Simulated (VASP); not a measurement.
Input for VASP

INCAR:
```
SYSTEM = Y
PREC = Accurate
ENCUT = 400
EDIFF = 1E-6
NELM = 100
ALGO = Normal
LREAL = .FALSE.
LASPH = .TRUE.
ISMEAR = 1
SIGMA = 0.1
GGA = PE
LMAXMIX = 4
LWAVE = .FALSE.
LCHARG = .FALSE.
ISIF = 2
IBRION = 0
NSW = 3
TEBEG = 300
```

**POSCAR**
```
Y
1
    1.8250000000    -3.1609930000     0.0000000000
    1.8250000000     3.1609930000     0.0000000000
    0.0000000000     0.0000000000     5.7300000000
Y
2
Direct
  0.3333330000   0.6666670000   0.2500000000
  0.6666670000   0.3333330000   0.7500000000
```

**KPOINTS**
```
Automatic mesh
0
Gamma
9 9 5
0 0 0
```

POTCAR, in this order: Y_sv (PBE.64 set). Program: vasp_std.

Output

standard output:
```
 POSCAR found type information on POSCAR Y
 POSCAR found :  1 types and       2 ions
 Reading from existing POTCAR

 -----------------------------------------------------------------------------
|                                                                             |
|     EEEEEEE  RRRRRR   RRRRRR   OOOOOOO  RRRRRR      ###     ###     ###     |
|     E        R     R  R     R  O     O  R     R     ###     ###     ###     |
|     E        R     R  R     R  O     O  R     R     ###     ###     ###     |
|     EEEEE    RRRRRR   RRRRRR   O     O  RRRRRR       #       #       #      |
|     E        R   R    R   R    O     O  R   R                               |
|     E        R    R   R    R   O     O  R    R      ###     ###     ###     |
|     EEEEEEE  R     R  R     R  OOOOOOO  R     R     ###     ###     ###     |
|                                                                             |
|     Fatal error! IBRION=0, but no entry for POTIM on file INCAR. MUST       |
|     be specified!                                                           |
|                                                                             |
|       ---->  I REFUSE TO CONTINUE WITH THIS SICK JOB ... BYE!!! <----       |
|                                                                             |
 -----------------------------------------------------------------------------
```

Problem. From input and log, find the fault in this run and mend it.

Solution. The cause: molecular dynamics (IBRION = 0) was asked for without POTIM. VASP stops with an error: Fatal error! IBRION=0, but no entry for POTIM on file INCAR. MUST be specified! ----> I REFUSE TO CONTINUE WITH THIS SICK JOB ... BYE!!! <---- To mend it, set POTIM to the time step in fs (1 to 2 fs suits most solids). The plain static run on this cell (PBE GGA, plane waves, VASP's PBE PAW potentials (set 64)) converges, and its OSZICAR ends with
```
   1 F= -.12861795E+02 E0= -.12861621E+02  d E =-.522508E-03
```

The compound is Y in the hcp structure. The cell was not relaxed at this level.
